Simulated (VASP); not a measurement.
Calculation: PBE GGA, VASP's PBE PAW potentials (set 64) (plane waves; VASP 6.6.1).

The input files of a VASP run:

File KPOINTS:
```
Automatic mesh
0
Gamma
  14 14 14
```

POSCAR:
```
Ta
1
   -1.6430110000     1.6843770000     1.6550640000
    1.6430110000    -1.6843770000     1.6550640000
    1.6430110000     1.6843770000    -1.6550640000
Ta
1
Direct
  0.0000000000   0.0000000000   0.0000000000
```

**INCAR**
```
SYSTEM = Ta
PREC = Accurate
ENCUT = 400
EDIFF = 1E-4
NELM = 100
ALGO = Normal
LREAL = .FALSE.
LASPH = .TRUE.
ISMEAR = 1
SIGMA = 0.1
GGA = PE
LMAXMIX = 6
LWAVE = .FALSE.
LCHARG = .FALSE.
ISIF = 2
```

POTCAR, in this order: Ta_pv (PBE.64 set). Program: vasp_std.

Unless said otherwise, spin-orbit coupling is left out, though it shifts the bands of the heavy elements here.

Q: What does the run give for the energy per atom (σ→0), band gap (on the k-mesh)?

A: 
```json
{
  "energy per atom (σ→0)": "-11.817 eV/atom",
  "band gap (on the k-mesh)": "none (metal, semimetal or under 0.01 eV)"
}
```

File OSZICAR:
```
...
DAV:   3    -0.122830211951E+02   -0.58928E+00   -0.56951E+00  8822   0.242E+01
DAV:   4    -0.122867600326E+02   -0.37388E-02   -0.37289E-02  8684   0.161E+00
DAV:   5    -0.122867886769E+02   -0.28644E-04   -0.28642E-04  8533   0.116E-01    0.132E+01
DAV:   6    -0.119251286526E+02    0.36166E+00   -0.41394E-01  7971   0.781E+00    0.638E+00
DAV:   7    -0.118181635918E+02    0.10697E+00   -0.32891E-01  8099   0.659E+00    0.393E-01
DAV:   8    -0.118168233964E+02    0.13402E-02   -0.22931E-03  8511   0.603E-01    0.587E-02
DAV:   9    -0.118168489209E+02   -0.25524E-04   -0.29989E-05  4893   0.724E-02
   1 F= -.11816849E+02 E0= -.11817085E+02  d E =0.708251E-03
```

The crystal is bcc Ta with its cell strained from cubic to body-centred orthorhombic. The cell was not relaxed at this level. The run is one of a series of settings (EDIFF = 1E-4 against the base run), some of them coarse on purpose.
